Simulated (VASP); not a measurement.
Computed with PBE GGA, VASP's PBE PAW potentials (set 64) (plane waves; VASP).

VASP ran on this input.

### KPOINTS
```
kpoints
0
Gamma
 10 10 6
```

### INCAR
```
# general
SYSTEM  =BN
PREC    =Accurate
ENCUT   =400
LREAL   =.FALSE.
LASPH   =.TRUE.

# electronic loop
EDIFF   =1E-8
NELM    =100
ALGO    =Normal

# smearing
ISMEAR  =-1
SIGMA   =0.05

# functional
GGA     =PE

# ions
IBRION  =8
NSW     =1
ISIF    =2

# output
LWAVE   =.FALSE.
LCHARG  =.FALSE.

# other
LEPSILON=.TRUE.
```

POSCAR:
```
BN
1.0
  2.5130770000   0.0000000000   0.0000000000
 -1.2565380000   2.1763890000   0.0000000000
  0.0000000000   0.0000000000   4.1592200000
B N
2 2
Cartesian
  1.2565399232   0.7254622745   4.1580554184
 -0.0000009232   1.4509267255   2.0784454184
  1.2565399232   0.7254622745   2.6006770816
 -0.0000009232   1.4509267255   0.5210670816
```

POTCAR, in this order: B N (PBE.64 set). Program: vasp_std.

Output

**OUTCAR**
```
 ion  position               nearest neighbor table
   1  0.667  0.333  1.000-   4 1.54   4 1.54   4 1.54   3 1.56
   2  0.333  0.667  0.500-   3 1.54   3 1.54   3 1.54   4 1.56
   3  0.667  0.333  0.625-   2 1.54   2 1.54   2 1.54   1 1.56
   4  0.333  0.667  0.125-   1 1.54   1 1.54   1 1.54   2 1.56
  LATTYP: Found a hexagonal cell.
 ALAT       =     2.5130770000
 C/A-ratio  =     1.6550308646
 Subroutine PRICEL returns:
 Original cell was already a primitive cell.
 Subroutine GETGRP returns: Found 12 space group operations
The static configuration has the point symmetry C_3v.
 The point group associated with its full space group is C_6v.
The dynamic configuration has the point symmetry C_3v.
 Subroutine INISYM returns: Found 12 space group operations
 Subroutine IBZKPT returns following result:
 Found     56 irreducible k-points:

 Following reciprocal coordinates:
            Coordinates               Weight
  0.000000  0.000000  0.000000      1.000000
  0.100000  0.000000  0.000000      6.000000
  0.200000  0.000000  0.000000      6.000000
  0.300000  0.000000  0.000000      6.000000
  0.400000  0.000000  0.000000      6.000000
  0.500000  0.000000  0.000000      3.000000
  0.100000  0.100000  0.000000      6.000000
  0.200000  0.100000  0.000000     12.000000
  0.300000  0.100000  0.000000     12.000000
  0.400000  0.100000  0.000000     12.000000
  0.200000  0.200000  0.000000      6.000000
  0.300000  0.200000  0.000000     12.000000
  0.400000  0.200000  0.000000      6.000000
  0.300000  0.300000  0.000000      6.000000
  0.000000  0.000000  0.166667      2.000000
  0.100000  0.000000  0.166667     12.000000
  0.200000  0.000000  0.166667     12.000000
  0.300000  0.000000  0.166667     12.000000
  0.400000  0.000000  0.166667     12.000000
  0.500000  0.000000  0.166667      6.000000
  0.100000  0.100000  0.166667     12.000000
  0.200000  0.100000  0.166667     24.000000
  0.300000  0.100000  0.166667     24.000000
  0.400000  0.100000  0.166667     24.000000
  0.200000  0.200000  0.166667     12.000000
  0.300000  0.200000  0.166667     24.000000
  0.400000  0.200000  0.166667     12.000000
  0.300000  0.300000  0.166667     12.000000
  0.000000  0.000000  0.333333      2.000000
  0.100000  0.000000  0.333333     12.000000
  0.200000  0.000000  0.333333     12.000000
  0.300000  0.000000  0.333333     12.000000
  0.400000  0.000000  0.333333     12.000000
  0.500000  0.000000  0.333333      6.000000
  0.100000  0.100000  0.333333     12.000000
  0.200000  0.100000  0.333333     24.000000
  0.300000  0.100000  0.333333     24.000000
  0.400000  0.100000  0.333333     24.000000
  0.200000  0.200000  0.333333     12.000000
  0.300000  0.200000  0.333333     24.000000
 Subroutine IBZKPT_HF returns following result:
   k-points           NKPTS =     56   k-points in BZ     NKDIM =     56   number of bands    NBANDS=     12
   number of dos      NEDOS =    301   number of ions     NIONS =      4
   total plane-waves  NPLWV =   7168
   dimension x,y,z NGX =    16 NGY =   16 NGZ =   28
   dimension x,y,z NGXF=    32 NGYF=   32 NGZF=   56
   ions per type =               2   2
   PREC   = accura    normal or accurate (medium, high low for compatibility)
   ISTART =      0    job   : 0-new  1-cont  2-samecut
   ICHARG =      2    charge: 1-file 2-atom 10-const
   ISPIN  =      1    spin polarized calculation?
   LNONCOLLINEAR =      F non collinear calculations
   LSORBIT =      F    spin-orbit coupling
   INIWAV =      1    electr: 0-lowe 1-rand  2-diag
   ENCUT  =  400.0 eV  29.40 Ry    5.42 a.u.   4.10  4.10  6.78*2*pi/ulx,y,z
...
```

File OUTCAR:
```


 HEAD OF MICROSCOPIC STATIC DIELECTRIC TENSOR (INDEPENDENT PARTICLE, excluding Hartree and local field effects)
 ------------------------------------------------------
           4.626640     0.000001     0.000000
           0.000001     4.626642     0.000000
          -0.000000    -0.000000     4.781226
 ------------------------------------------------------

 MACROSCOPIC STATIC DIELECTRIC TENSOR (including local field effects in DFT)
 ------------------------------------------------------
           4.529902     0.000001     0.000000
           0.000001     4.529904     0.000000
           0.000000    -0.000000     4.689078
 ------------------------------------------------------

 PIEZOELECTRIC TENSOR (including local field effects)  for field in x, y, z        (e  Angst)
          XX          YY          ZZ          XY          YZ          ZX
  --------------------------------------------------------------------------------
  x    -0.00000     0.00000    -0.00000     0.00000    -0.00000    -0.87742
  y    -0.00000    -0.00000     0.00000    -0.00000    -0.87742    -0.00000
  z    -0.72345    -0.72345     1.49488    -0.00000     0.00000     0.00000

 PIEZOELECTRIC TENSOR (including local field effects)  for field in x, y, z        (C/m^2)
          XX          YY          ZZ          XY          YZ          ZX
  --------------------------------------------------------------------------------
  x    -0.00000     0.00000    -0.00000     0.00000    -0.00000    -0.61797
  y    -0.00000    -0.00000     0.00000    -0.00000    -0.61797    -0.00000
  z    -0.50952    -0.50952     1.05284    -0.00000     0.00000     0.00000

 BORN EFFECTIVE CHARGES (including local field effects) (in |e|, cummulative output)
 ---------------------------------------------------------------------------------
 ion    1
    1     1.81892     0.00000     0.00000
    2     0.00000     1.81892     0.00000
    3    -0.00000     0.00000     1.91603
 ion    2
    1     1.81892     0.00000     0.00000
    2     0.00000     1.81892     0.00000
    3     0.00000     0.00000     1.91603
 ion    3
    1    -1.81892    -0.00000     0.00000
    2    -0.00000    -1.81892    -0.00000
    3     0.00000    -0.00000    -1.91603
 ion    4
    1    -1.81892    -0.00000     0.00000
    2    -0.00000    -1.81892     0.00000
    3    -0.00000     0.00000    -1.91603

   1 f  =   34.329307 THz   215.697395 2PiTHz 1145.102412 cm-1   141.974541 meV

   2 f  =   33.207697 THz   208.650111 2PiTHz 1107.689528 cm-1   137.335936 meV

   3 f  =   33.207686 THz   208.650045 2PiTHz 1107.689176 cm-1   137.335893 meV

   4 f  =   32.169480 THz   202.126806 2PiTHz 1073.058359 cm-1   133.042221 meV

   5 f  =   30.534467 THz   191.853713 2PiTHz 1018.520178 cm-1   126.280351 meV

   6 f  =   30.399158 THz   191.003540 2PiTHz 1014.006748 cm-1   125.720757 meV

   7 f  =   30.399148 THz   191.003479 2PiTHz 1014.006426 cm-1   125.720717 meV

   8 f  =   14.204990 THz    89.252583 2PiTHz  473.827457 cm-1    58.747091 meV

   9 f  =   14.204985 THz    89.252555 2PiTHz  473.827307 cm-1    58.747072 meV

  10 f/i=    0.002263 THz     0.014216 2PiTHz    0.075471 cm-1     0.009357 meV

  11 f/i=    0.002263 THz     0.014216 2PiTHz    0.075471 cm-1     0.009357 meV

  12 f/i=    0.004507 THz     0.028320 2PiTHz    0.150348 cm-1     0.018641 meV

 MACROSCOPIC STATIC DIELECTRIC TENSOR IONIC CONTRIBUTION
 ------------------------------------------------------
           1.912216     0.000000    -0.000000
           0.000000     1.912217     0.000000
          -0.000000     0.000000     2.260907
 ------------------------------------------------------

 ELASTIC MODULI CONTR FROM IONIC RELAXATION (kBar)
 Direction    XX          YY          ZZ          XY          YZ          ZX
 --------------------------------------------------------------------------------
 XX        -253.4410    178.0672     40.5734     -0.0001      0.0000     -0.0000
 YY         178.0672   -253.4412     40.5735     -0.0001     -0.0000      0.0000
 ZZ          40.5734     40.5735    -43.6810      0.0000      0.0000     -0.0000
 XY          -0.0001     -0.0001      0.0000   -215.7542     -0.0000     -0.0000
 YZ           0.0000      0.0000      0.0000     -0.0000    -80.3484     -0.0000
 ZX          -0.0000      0.0000     -0.0000     -0.0000     -0.0000    -71.1744
 --------------------------------------------------------------------------------

 PIEZOELECTRIC TENSOR IONIC CONTR  for field in x, y, z        (C/m^2)
          XX          YY          ZZ          XY          YZ          ZX
  --------------------------------------------------------------------------------
  x     0.00000    -0.00000     0.00000     0.00000     0.00000     0.34714
  y    -0.00000     0.00000    -0.00000     0.00000     0.36883     0.00000
  z     0.27467     0.27467    -0.29571     0.00000     0.00000    -0.00000
```
(Selected blocks of OUTCAR.)

At this cut-off the stress carries a Pulay error, which pulls relaxed volumes low.

The structure is wurtzite BN, from a computed database's entry but with the cell compressed; how it stands against other phases isn't given here. The cell was not relaxed at this level and is under strong pressure, which raises most of the optical frequencies above those of the relaxed crystal. By symmetry, the YZ and ZX terms on the diagonal of the ionic elastic contribution should be equal, as should the ionic piezoelectric terms y,YZ and x,ZX; their differences here are numerical error. The run is one of a series of settings (EDIFF = 1E-8, IBRION = 8, LEPSILON = .TRUE., NSW = 1 against the base run), some of them coarse on purpose.
